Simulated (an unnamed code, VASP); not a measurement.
# Cross-check of ZrS2 (twisted 1T-ZrS2 monolayer on bilayer, 38.21 deg) between VASP and the unnamed code

Wanted: the spread between two codes on one cell, functional and k mesh. The cell is taken from a series of runs on this material, whose earlier steps may have relaxed, scaled, displaced or heated it; both programs get it as it stands.

Program: the unnamed code. Level of theory: plane waves, with VASP 6.6.1 beside it; r2SCAN with D3(BJ). Results are calculated unless marked as measured.

## (1) Set-up

The cell holds 63 atoms: 21 Zr and 42 S. Its edges and angles: a = 9.683 Å, b = 9.683 Å, c = 27.090 Å, α = 90.0°, β = 90.0°, γ = 120.0°. It derives from ZrS2 (1T-ZrS2). As first built, before any earlier steps moved the atoms or strained the cell (in the runner's words): 1T-ZrS2 (a = 3.66 A) under 1T-ZrS2 (a = 3.66 A), monolayer on bilayer, commensurate cell of 7 unit cells a layer, twist 38.21 deg; facing atoms 3.11, 3.22 A apart;; flat layers, displaced by a Gaussian of 0.01 A. Vacuum lies along c.

## (2) VASP: single point, r2SCAN with D3(BJ)

With cell and atoms fixed, the geometry can't cause a difference; cores, projectors, grids and the points listed under the comparison can.

Lines of VASP's logs that name or quote its potential files are left out.

File INCAR:

```
SYSTEM = ZrS2
PREC = Accurate
ENCUT = 440
EDIFF = 1E-06
NELM = 120
ISMEAR = 0
SIGMA = 0.05
LREAL = Auto
ALGO = Normal
METAGGA = R2SCAN
IVDW = 12
VDW_S6 = 1
VDW_S8 = 0.78981345
VDW_A1 = 0.49484001
VDW_A2 = 5.73083694
LASPH = .TRUE.
NBANDS = 296
LORBIT = 11
LWAVE = .FALSE.
LCHARG = .FALSE.
ISIF = 2
GGA_COMPAT = .FALSE.
EFERMI = MIDGAP
LMIXTAU = .TRUE.
```

File POSCAR:

```
ZrS2
1.0
    9.6834000000      0.0000000000      0.0000000000
   -4.8417000000      8.3860700000      0.0000000000
    0.0000000000      0.0000000000     27.0900000000
Zr S
21 42
Direct
    0.9999400000      0.0006400000      0.2753500000
    0.1421100000      0.4293400000      0.2749900000
    0.2858500000      0.8565100000      0.2749100000
    0.4300000000      0.2848300000      0.2758600000
    0.5706600000      0.7127800000      0.2752700000
    0.7120100000      0.1420200000      0.2755900000
    0.8567600000      0.5709400000      0.2753200000
    0.1901200000      0.2378900000      0.4976600000
    0.3338900000      0.6668000000      0.4975400000
    0.4755500000      0.0935600000      0.4980200000
    0.6196200000      0.5220200000      0.4983900000
    0.7625100000      0.9520900000      0.4981400000
    0.9041000000      0.3798600000      0.4981400000
    0.0474300000      0.8105900000      0.4984300000
    0.8562400000      0.2867500000      0.7245600000
    0.7139200000      0.5697100000      0.7247700000
    0.4284500000      0.1432100000      0.7248400000
    0.5720500000      0.8574300000      0.7247900000
    0.2859000000      0.4289900000      0.7244900000
    0.9998900000      0.0007000000      0.7244100000
    0.1439200000      0.7150200000      0.7240200000
    0.1885900000      0.2367300000      0.3296000000
    0.2380900000      0.0488400000      0.2217800000
    0.3353700000      0.6673900000      0.3301400000
    0.3780100000      0.4747000000      0.2213600000
    0.4769300000      0.0966000000      0.3296100000
    0.5222900000      0.9053600000      0.2218500000
    0.6192300000      0.5241900000      0.3298600000
    0.6656200000      0.3329300000      0.2212600000
    0.7634500000      0.9524700000      0.3291100000
    0.8094700000      0.7622800000      0.2216200000
    0.9036200000      0.3798600000      0.3293400000
    0.9509300000      0.1900800000      0.2222800000
    0.0464700000      0.8084900000      0.3294700000
    0.0949400000      0.6199100000      0.2208200000
    0.3796700000      0.4752300000      0.5521600000
    0.4282800000      0.2851800000      0.4447800000
    0.5244100000      0.9032900000      0.5517100000
    0.5690900000      0.7153300000      0.4438300000
    0.6665900000      0.3336700000      0.5515600000
    0.7150500000      0.1423900000      0.4433700000
    0.8093300000      0.7615800000      0.5518700000
    0.8589500000      0.5728800000      0.4436400000
    0.9538600000      0.1912600000      0.5508000000
    0.9971800000      0.9981500000      0.4444800000
    0.0968000000      0.6197400000      0.5522000000
    0.1397400000      0.4266100000      0.4433700000
    0.2393500000      0.0489600000      0.5518900000
    0.2857200000      0.8582300000      0.4443000000
    0.6215400000      0.0959600000      0.7787000000
    0.6683700000      0.3342700000      0.6704400000
    0.4753200000      0.3825900000      0.7784300000
    0.5217500000      0.6178600000      0.6704900000
    0.1892700000      0.9520700000      0.7780900000
    0.2373300000      0.1891600000      0.6706600000
    0.3320800000      0.6659800000      0.7789700000
    0.3808300000      0.9053500000      0.6705800000
    0.0489400000      0.2385100000      0.7786500000
    0.0952800000      0.4759800000      0.6710600000
    0.7642200000      0.8109500000      0.7781300000
    0.8090500000      0.0471700000      0.6707500000
    0.9068100000      0.5240100000      0.7790000000
    0.9514800000      0.7611500000      0.6702800000
```

File KPOINTS:

```
Automatic mesh
0
Gamma
3 3 1
0 0 0
```

PAW data sets: Zr_sv and S (PBE family, release 64).

Command:

```bash
$ export OMP_NUM_THREADS=3
$ mpirun -np 1 vasp_std
```

Numbers of over 12 decimals in the logs are rounded to 6 here.

Log:

```text
[banner, memory and clock lines left out]
running    1 mpi-ranks, on    1 nodes
[...]
Offloading initialized ...    1 GPUs detected
[...]
|                                                                             |
|               ----> ADVICE to this user running VASP <----                  |
|                                                                             |
|     You enforced a specific xc type in the INCAR file but a different       |
|     [... a line on the potential file left out ...]
|     I HOPE YOU KNOW WHAT YOU ARE DOING!                                     |
|                                                                             |

 LDA part: xc-table for (None), standard interpolation
 POSCAR, INCAR and KPOINTS ok, starting setup
[...]
entering main loop
       N       E                     dE             d eps       ncg     rms          rms(c)
DAV:   1     0.403437841914E+04    0.40344E+04   -0.21897E+05  3200   0.134E+03
DAV:   2    -0.556509002855E+03   -0.45909E+04   -0.44575E+04  3592   0.374E+02
DAV:   3    -0.106189000073E+04   -0.50538E+03   -0.49795E+03  3712   0.108E+02
DAV:   4    -0.112994754244E+04   -0.68058E+02   -0.67846E+02  5544   0.334E+01
[...]
DAV:  26    -0.926514391407E+03   -0.36105E-05   -0.37822E-07  1824   0.156E-03    0.196E-03
DAV:  27    -0.926514394759E+03   -0.33518E-05   -0.79646E-07  1968   0.209E-03    0.115E-03
DAV:  28    -0.926514394780E+03   -0.20940E-07   -0.95374E-08  1744   0.668E-04
   1 F= -.93522663E+03 E0= -.93522663E+03  d E =-.523339E-86
```

Parts of OUTCAR (step 2):

```text
 Edisp (eV)   -8.71223

  Total      -0.04049    -0.98367   -11.32005     0.48392    -0.55070    -2.20345
  in kB      -0.02949    -0.71641    -8.24449     0.35245    -0.40108    -1.60479
  external pressure =       -3.00 kB  Pullay stress =        0.00 kB

 POSITION                                       TOTAL-FORCE (eV/Angst)
 -----------------------------------------------------------------------------------
      9.67972      0.00537      7.45923         0.052501     -0.034160      0.139866
     -0.70263      3.60048      7.44948         0.121158     -0.084602      0.225112
     -1.37896      7.18275      7.44731        -0.155903     -0.036822      0.230161
      2.78480      2.38860      7.47305        -0.306684      0.080350      0.041945
      2.07486      5.97742      7.45706         0.006934      0.019877      0.080994
      6.20706      1.19099      7.46573         0.211660      0.054882      0.093876
      5.53203      4.78794      7.45842        -0.005946      0.082269      0.105517
      0.68922      1.99496     13.48161         0.033879      0.135928     -0.067392
      0.00474      5.59183     13.47836        -0.050543     -0.153266      0.023544
      4.15195      0.78460     13.49136         0.093778      0.011783     -0.056463
      3.47256      4.37770     13.50139        -0.157826      0.176930     -0.168273
      2.77396      7.98429     13.49461        -0.182036     -0.078091     -0.144314
      6.91559      3.18553     13.49461         0.047605      0.191132     -0.181237
     -3.46535      6.79766     13.50247         0.123308     -0.186062      0.004021
[...]
-----------------------------------------------------------------------------------
    total drift:                                0.012564     -0.001319      0.002021

  FREE ENERGIE OF THE ION-ELECTRON SYSTEM (eV)
  ---------------------------------------------------
  free  energy   TOTEN  =      -935.2266277388 eV

  energy  without entropy=     -935.2266277388  energy(sigma->0) =     -935.22662774

[... 1 further part left out ...]
```

(Part 1 of 2 ends here.)

[Lines on the potential files, build, host, timing and source positions are cut from VASP's logs without a mark.]

[Logs are printed without paths, hosts, clocks, repeated set-up lines and the standing remarks that a program may print on its own settings, such as how far it seeks lower states.]

[Hosts, paths, dates, database ids (printed as entryN), source tags and the programs' standing remarks are cut or masked in the printed files.]

[VASP runs that did not converge can be left out without a line of their own.]
